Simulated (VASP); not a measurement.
Data:

```
CELL_PARAMETERS angstrom
     -2.57439     2.48139     2.53177
      2.57439    -2.48139     2.53177
      2.57439     2.48139    -2.53177
ATOMIC_POSITIONS crystal
  Ba 0.00000 0.00000 0.00000
```

Method: PBE GGA, VASP's PBE PAW potentials (set 64) (plane waves; VASP 6.6.1). Numerical set-up: 400 eV cut-off, 9×9×9 Γ-centred mesh, first-order Methfessel-Paxton smearing of 0.10 eV, potentials Ba_sv.

Unless said otherwise, spin-orbit coupling is left out, though it shifts the bands of the heavy elements here.

**Question.** What does the run give for the energy per atom (σ→0), band gap (on the k-mesh) with the smallest direct gap where there is one?

**Answer.** 
```yaml
band gap (on the k-mesh): none (metal, semimetal or under 0.01 eV)
energy per atom (σ→0): -1.906 eV/atom
```

The absolute energy has meaning only against runs of the same code, potentials and settings.

The compound is Ba in the bcc structure. The cell was not relaxed at this level, and the lattice is strained from cubic to body-centred orthorhombic.
